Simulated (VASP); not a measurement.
Data:

```
CsBr
1.0
    4.38646     0.00000     0.00000
    0.00000     4.38646     0.00000
    0.00000     0.00000     4.38646
Cs Br
1 1
Cartesian
  0.00000   0.00000   0.00000
  2.19323   2.19323   2.19323
```

Calculation: PBE GGA, VASP's PBE PAW potentials (set 64) (plane waves; VASP 6.6.1). Run with 480 eV cut-off, 6×6×6 Γ-centred mesh, Gaussian smearing of 0.050 eV, potentials Cs_sv Br.

Unless said otherwise, spin-orbit coupling is left out, though it shifts the bands of the heavy elements here.

Each row applies one change to this cell, which was relaxed at other settings and keeps the small stress of the first row; at a fixed cut-off the stress holds a Pulay part, so it need not integrate to ΔE exactly. Stress is in GPa, positive when the cell is compressed; gaps are those on the k-mesh, and 0.00 means metallic.

| change | ΔE (meV/atom) | σxx | σyy | σzz | largest shear component, with its sign (GPa) | largest force (eV/Å) | gap (eV) |
|---|---|---|---|---|---|---|---|
| none | 0.0 | 0.06 | 0.06 | 0.06 | 0.00 | 0.000 | 4.25 |
| atom 1 (Cs) moved by 0.075 Å along y | 0.8 | 0.08 | 0.07 | 0.08 | 0.00 | 0.043 | 4.25 |
| uniaxial strain of +3.0 % along y | 2.5 | -0.08 | -0.71 | -0.08 | 0.00 | 0.000 | 4.10 |
| isotropic strain of -1.0 % | ? | ? | ? | ? | ? | ? | ? |
| shear strain γ_yz = -1.0 % | 0.1 | 0.06 | 0.06 | 0.06 | 0.05 | 0.000 | 4.25 |
| atom 2 (Br) moved by 0.075 Å along z | 0.8 | 0.08 | 0.08 | 0.07 | 0.00 | 0.044 | 4.25 |
| biaxial strain of +2.0 % in the yz plane | 2.5 | -0.11 | -0.53 | -0.53 | 0.00 | 0.000 | 4.06 |
| biaxial strain of +1.0 % in the xz plane | 0.5 | -0.25 | -0.04 | -0.25 | 0.00 | 0.000 | 4.16 |
| atom 1 (Cs) moved by -0.050 Å along x | 0.4 | 0.06 | 0.07 | 0.07 | 0.00 | 0.029 | 4.25 |

Q: What belongs in the gaps?

A: 
- isotropic strain of -1.0 %, ΔE (meV/atom): 2.1
- isotropic strain of -1.0 %, σxx: 0.47
- isotropic strain of -1.0 %, σyy: 0.47
- isotropic strain of -1.0 %, σzz: 0.47
- isotropic strain of -1.0 %, largest shear component, with its sign (GPa): 0.00
- isotropic strain of -1.0 %, largest force (eV/Å): 0.000
- isotropic strain of -1.0 %, gap (eV): 4.36

Failed runs are left out, and for metals the shear rows, which the mesh's noise covers.

The compound is CsBr in the CsCl type structure.
